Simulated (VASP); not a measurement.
**SnS2: G0W0 gap of a sheet against vacuum**

How does the G0W0 gap of a single sheet of SnS2 depend on the vacuum between its repeats?

Program: VASP 6.6.1. Level of theory: PBE; plane waves and PAW (Sn_d, S), in the first sound run; inputs show where later runs differ. Results are calculated unless marked as measured.

### 1. Starting point

The cell holds 3 atoms: 1 Sn and 2 S. Cell: a = 3.623 Å, b = 3.623 Å, c = 11.000 Å, α = 90.0°, β = 90.0°, γ = 120.0°. Vacuum lies along c.

Structure file:

```xyz
3
Lattice="3.6226 0.0000 0.0000 -1.8113 3.1372 0.0000 0.0000 0.0000 11.0000" Properties=species:S:1:pos:R:3
Sn    0.0000    0.0000    5.5000
S     0.0000    2.0915    6.9720
S     1.8113    1.0457    4.0280
```

### 2. Relaxation

The atoms are relaxed first inside the given cell, which is kept (ISIF = 2), since band edges depend on the positions.

INCAR

```
SYSTEM = SnS2
PREC = Accurate
ENCUT = 400
EDIFF = 1E-06
NELM = 100
ISMEAR = 0
SIGMA = 0.05
LREAL = .FALSE.
ALGO = Normal
GGA = PE
NBANDS = 19
LWAVE = .FALSE.
LCHARG = .FALSE.
KPAR = 4
IBRION = 2
NSW = 60
ISIF = 2
EDIFFG = -0.01
```

POSCAR

```
SnS2
1.0
    3.6225534800      0.0000000000      0.0000000000
   -1.8112767400      3.1372233402      0.0000000000
    0.0000000000      0.0000000000     11.0000000000
Sn S
1 2
Direct
    0.0000000000      0.0000000000      0.5000000000
    0.3333333333      0.6666666667      0.6338164761
    0.6666666667      0.3333333333      0.3661835239
```

KPOINTS

```
Automatic mesh
0
Gamma
7 7 1
0 0 0
```

PAW data sets: Sn_d and S (PBE family, release 64).

The run is started by

```sh
$ mpirun -np 8 vasp_std
```

Log:

```text
[banner, memory and clock lines left out]
running    8 mpi-ranks, on    1 nodes
 distrk:  each k-point on    2 cores,    4 groups
 distr:  one band on    1 cores,    2 groups

 POSCAR found type information on POSCAR SnS
 POSCAR found :  2 types and       3 ions
|                                                                             |
|           W    W    AA    RRRRR   N    N  II  N    N   GGGG   !!!           |
|           W    W   A  A   R    R  NN   N  II  NN   N  G    G  !!!           |
|           W    W  A    A  R    R  N N  N  II  N N  N  G       !!!           |
|           W WW W  AAAAAA  RRRRR   N  N N  II  N  N N  G  GGG   !            |
|           WW  WW  A    A  R   R   N   NN  II  N   NN  G    G                |
|           W    W  A    A  R    R  N    N  II  N    N   GGGG   !!!           |
|                                                                             |
|     For optimal performance we recommend to set                             |
|       NCORE = 2 up to number-of-cores-per-socket                            |
|     NCORE specifies how many cores store one orbital (NPAR=cpu/NCORE).      |
|     This setting can greatly improve the performance of VASP for DFT.       |
|     The default, NCORE=1 might be grossly inefficient on modern             |
|     multi-core architectures or massively parallel machines. Do your        |
|     Unfortunately you need to use the default for GW and RPA                |
|     calculations (for HF NCORE is supported but not extensively tested      |
|     yet).                                                                   |
|                                                                             |

 LDA part: xc-table for (Slater+PW92), standard interpolation
|                                                                             |
|           W    W    AA    RRRRR   N    N  II  N    N   GGGG   !!!           |
|           W    W   A  A   R    R  NN   N  II  NN   N  G    G  !!!           |
|           W    W  A    A  R    R  N N  N  II  N N  N  G       !!!           |
|           W WW W  AAAAAA  RRRRR   N  N N  II  N  N N  G  GGG   !            |
|           WW  WW  A    A  R   R   N   NN  II  N   NN  G    G                |
|           W    W  A    A  R    R  N    N  II  N    N   GGGG   !!!           |
|                                                                             |
|     The number of bands has been changed from the values supplied in        |
|     The orbitals not found in the WAVECAR file will be initialized with     |
|     random numbers, which is usually adequate. For correlated               |
|     calculations, however, you should redo the groundstate calculation.     |
|     I found NBANDS = 19. Now, NBANDS = 20.                                  |
|                                                                             |

 POSCAR, INCAR and KPOINTS ok, starting setup
 FFT: planning ... GRIDC
 FFT: planning ... GRID_SOFT
 FFT: planning ... GRID
 WAVECAR not read
 entering main loop
       N       E                     dE             d eps       ncg     rms          rms(c)
DAV:   1     0.194457034925E+03    0.19446E+03   -0.10881E+04   328   0.110E+03
DAV:   2     0.107056968072E+02   -0.18375E+03   -0.17726E+03   380   0.294E+02
DAV:   3    -0.129165111651E+02   -0.23622E+02   -0.23501E+02   400   0.110E+02
DAV:   4    -0.136719702625E+02   -0.75546E+00   -0.75465E+00   412   0.224E+01
DAV:   5    -0.136953043311E+02   -0.23334E-01   -0.23332E-01   432   0.379E+00    0.890E+00
DAV:   6    -0.131990542284E+02    0.49625E+00   -0.10092E+00   492   0.107E+01    0.635E+00
DAV:   7    -0.131745921164E+02    0.24462E-01   -0.42230E-01   420   0.418E+00    0.121E+00
DAV:   8    -0.131662038676E+02    0.83882E-02   -0.57418E-02   448   0.240E+00    0.664E-01
DAV:   9    -0.131665385594E+02   -0.33469E-03   -0.41917E-03   380   0.441E-01    0.154E-01
DAV:  10    -0.131665383500E+02    0.20936E-06   -0.46709E-04   432   0.191E-01    0.825E-02
DAV:  11    -0.131665853851E+02   -0.47035E-04   -0.11160E-04   368   0.644E-02    0.187E-02
DAV:  12    -0.131665996707E+02   -0.14286E-04   -0.85718E-06   380   0.193E-02    0.248E-02
DAV:  13    -0.131666413674E+02   -0.41697E-04   -0.34177E-05   340   0.305E-02    0.162E-02
DAV:  14    -0.131666560880E+02   -0.14721E-04   -0.32898E-06   332   0.132E-02    0.301E-03
DAV:  15    -0.131666701204E+02   -0.14032E-04   -0.46550E-06   308   0.916E-03    0.534E-03
DAV:  16    -0.131666700520E+02    0.68457E-07   -0.20987E-07   356   0.396E-03
   1 F= -.13166670E+02 E0= -.13166670E+02  d E =-.131667E+02
 curvature:   0.00 expect dE= 0.000E+00 dE for cont linesearch  0.000E+00
 trial: gam= 0.00000 g(F)=  0.133E-01 g(S)=  0.000E+00 ort = 0.000E+00 (trialstep = 0.100E+01)
 search vector abs. value=  0.133E-01
 bond charge predicted
       N       E                     dE             d eps       ncg     rms          rms(c)
DAV:   1    -0.131732575386E+02   -0.65874E-02   -0.66701E-01   320   0.327E+00    0.289E-01
DAV:   2    -0.131763660538E+02   -0.31085E-02   -0.35790E-02   384   0.975E-01    0.134E-01
DAV:   3    -0.131762988968E+02    0.67157E-04   -0.77299E-04   404   0.189E-01    0.112E-01
DAV:   4    -0.131762573771E+02    0.41520E-04   -0.18718E-04   416   0.736E-02    0.472E-02
DAV:   5    -0.131762570037E+02    0.37338E-06   -0.31225E-05   364   0.307E-02    0.206E-02
DAV:   6    -0.131762562680E+02    0.73574E-06   -0.11371E-06   348   0.763E-03
   2 F= -.13176256E+02 E0= -.13176256E+02  d E =-.958622E-02
 trial-energy change:   -0.009586  1 .order   -0.009616   -0.013328   -0.005904
 step:   1.8325(harm=  1.7953)  dis= 0.03286  next Energy=   -13.178697 (dE=-0.120E-01)
 bond charge predicted
       N       E                     dE             d eps       ncg     rms          rms(c)
DAV:   1    -0.131765902170E+02   -0.33321E-03   -0.46395E-01   320   0.272E+00    0.251E-01
DAV:   2    -0.131787286276E+02   -0.21384E-02   -0.24625E-02   388   0.808E-01    0.106E-01
DAV:   3    -0.131786811071E+02    0.47521E-04   -0.53655E-04   404   0.158E-01    0.865E-02
DAV:   4    -0.131786538844E+02    0.27223E-04   -0.13757E-04   396   0.628E-02    0.341E-02
DAV:   5    -0.131786528018E+02    0.10826E-05   -0.21263E-05   372   0.259E-02    0.184E-02
DAV:   6    -0.131786522014E+02    0.60041E-06   -0.71992E-07   304   0.611E-03
   3 F= -.13178652E+02 E0= -.13178652E+02  d E =-.119821E-01
 curvature:  -0.90 expect dE=-0.881E-06 dE for cont linesearch -0.881E-06
 trial: gam= 0.00000 g(F)=  0.983E-06 g(S)=  0.000E+00 ort =-0.114E-03 (trialstep = 0.117E+01)
 search vector abs. value=  0.983E-06
 reached required accuracy - stopping structural energy minimisation
```

Run time: 11 s. Hardware: 8 MPI ranks of AMD EPYC 7R43, shared host; peak memory 1.2 GiB.

Lines that name or quote the potential files are left out of all logs, and their timing lines are given in words.

From OUTCAR (step 2):

```text
ion  position               nearest neighbor table
   1  0.000  0.000  0.500-   2 2.56   3 2.56   2 2.56   3 2.56   3 2.56   2 2.56
   2  0.333  0.667  0.634-   1 2.56   1 2.56   1 2.56
   3  0.667  0.333  0.366-   1 2.56   1 2.56   1 2.56

  LATTYP: Found a hexagonal cell.
 ALAT       =     3.6225534800
 C/A-ratio  =     3.0365321204

 Subroutine GETGRP returns: Found 12 space group operations
 (whereof 12 operations were pure point group operations)

The static configuration has the point symmetry D_3d.

 Found      8 irreducible k-points:

   k-points           NKPTS =      8   k-points in BZ     NKDIM =      8   number of bands    NBANDS=     20

   dimension x,y,z NGX =    24 NGY =   24 NGZ =   72
   dimension x,y,z NGXF=    48 NGYF=   48 NGZF=  144

   ENCUT  =  400.0 eV  29.40 Ry    5.42 a.u.   5.91  5.91 17.94*2*pi/ulx,y,z

   NELECT =      26.0000    total number of electrons

 k-points in reciprocal lattice and weights: Automatic mesh
   0.00000000  0.00000000  0.00000000       0.020
   0.14285714  0.00000000  0.00000000       0.122
   0.28571429  0.00000000  0.00000000       0.122
   0.42857143  0.00000000  0.00000000       0.122
   0.14285714  0.14285714  0.00000000       0.122
   0.28571429  0.14285714  0.00000000       0.245
   0.42857143  0.14285714  0.00000000       0.122
   0.28571429  0.28571429  0.00000000       0.122

 average (electrostatic) potential at core
       1-106.9541       2 -90.8994       3 -90.8994

 E-fermi :  -0.2516

 k-point     1 :       0.0000    0.0000    0.0000
  band No.  band energies     occupation
    ...
      9      -1.6172      2.00000
     10      -0.9868      2.00000
     11      -0.9868      2.00000
     12      -0.6082      2.00000
     13      -0.6082      2.00000
     14       1.9769      0.00000
     15       3.4109      0.00000
     16       5.0024      0.00000
     17       5.0024      0.00000
     18       5.4550      0.00000
    ...

 k-point     2 :       0.1429    0.0000    0.0000
  band No.  band energies     occupation
    ...
      9      -2.3431      2.00000
     10      -1.5312      2.00000
     11      -1.5051      2.00000
     12      -1.4104      2.00000
     13      -0.5418      2.00000
     14       2.4788      0.00000
     15       4.1308      0.00000
     16       4.9019      0.00000
     17       5.4447      0.00000
     18       6.0304      0.00000
    ...

 k-point     3 :       0.2857    0.0000    0.0000
  band No.  band energies     occupation
    ...
      9      -3.9794      2.00000
     10      -2.5599      2.00000
     11      -2.2381      2.00000
     12      -1.2740      2.00000
     13      -0.6789      2.00000
     14       1.8255      0.00000
     15       4.3986      0.00000
     16       5.6424      0.00000
     17       5.9947      0.00000
     18       6.4119      0.00000
    ...

  Total        1.4077136      1.4077136     -0.0170173     -0.0000000      0.0000000      0.0000000
  in kB       18.0414717     18.0414717     -0.2180963     -0.0000000      0.0000000      0.0000000
  external PRESSURE =      11.9549490 kB  Pullay stress =       0.0000000 kB

  energy-cutoff  :      400.00
  volume of cell :      125.01
      direct lattice vectors                 reciprocal lattice vectors
     3.622553480  0.000000000  0.000000000     0.276048375  0.159376603  0.000000000
    -1.811276740  3.137223340  0.000000000     0.000000000  0.318753207  0.000000000
     0.000000000  0.000000000 11.000000000     0.000000000  0.000000000  0.090909091

 POSITION                                       TOTAL-FORCE (eV/Angst)
 -----------------------------------------------------------------------------------
      0.00000      0.00000      5.50000        -0.000000      0.000000      0.000000
     -0.00000      2.09148      7.00484        -0.000000     -0.000000     -0.003192
      1.81128      1.04574      3.99516         0.000000      0.000000      0.003192
 -----------------------------------------------------------------------------------
    total drift:                                0.000000     -0.000000      0.000000

  FREE ENERGIE OF THE ION-ELECTRON SYSTEM (eV)
  ---------------------------------------------------
  free  energy   TOTEN  =       -13.1786522014 eV

  energy  without entropy=      -13.1786522014  energy(sigma->0) =      -13.17865220

 reached required accuracy - stopping structural energy minimisation

[... 3 further parts left out ...]
```

CONTCAR:

```
SnS2
   1.00000000000000
     3.6225534800000001    0.0000000000000000    0.0000000000000000
    -1.8112767400000001    3.1372233401999998    0.0000000000000000
     0.0000000000000000    0.0000000000000000   11.0000000000000000
  Sn              S
     1     2
Direct
     0.0000000000000000    0.0000000000000000    0.5000000000000000
     0.3333333332999970    0.6666666667000030    0.6368034389865833
     0.6666666667000030    0.3333333332999970    0.3631965610134168
```

The run keeps the 12 symmetry operations of its start, so it cannot find a distortion of lower symmetry.

Relaxation path:

| step | energy less that of the first step (eV) | largest force (eV/Å) |
| --- | --- | --- |
| 1 | 0.0000 | 0.3717 |
| 2 | -0.0096 | 0.1646 |
| 3 | -0.0120 | 0.0032 |

The atoms that moved most (Å):

| atom | dx | dy | dz | length |
| --- | --- | --- | --- | --- |
| S2 | 0.000 | 0.000 | 0.033 | 0.033 |
| S3 | 0.000 | 0.000 | -0.033 | 0.033 |

The relaxed structure:

```xyz
3
Lattice="3.6226 0.0000 0.0000 -1.8113 3.1372 0.0000 0.0000 0.0000 11.0000" Properties=species:S:1:pos:R:3
Sn    0.0000    0.0000    5.5000
S     0.0000    2.0915    7.0048
S     1.8113    1.0457    3.9952
```

This step gave:

* free energy (TOTEN): -13.18 eV
* Fermi energy: -0.2516 eV

At PBE, with these data sets, the largest force is down to 0.0032 eV/Å. The lattice constant was typed and isn't relaxed: the sheet is compressed, by 2.0 N/m.

[end of part 1 of 5]

[Lines on the potential files, build, host, timing and source positions are cut from VASP's logs without a mark.]

[Logs are printed without paths, hosts, clocks, repeated set-up lines and the standing remarks that a program may print on its own settings, such as how far it seeks lower states.]

[Hosts, paths, dates, database ids (printed as entryN), source tags and the programs' standing remarks are cut or masked in the printed files.]

[Pressures printed for these runs are not shown converged in the cutoff: they can be off by several GPa and have the wrong sign.]

[In band tables of VASP the shares of atoms and orbitals are scaled to a sum of 1 inside the atoms' spheres.]
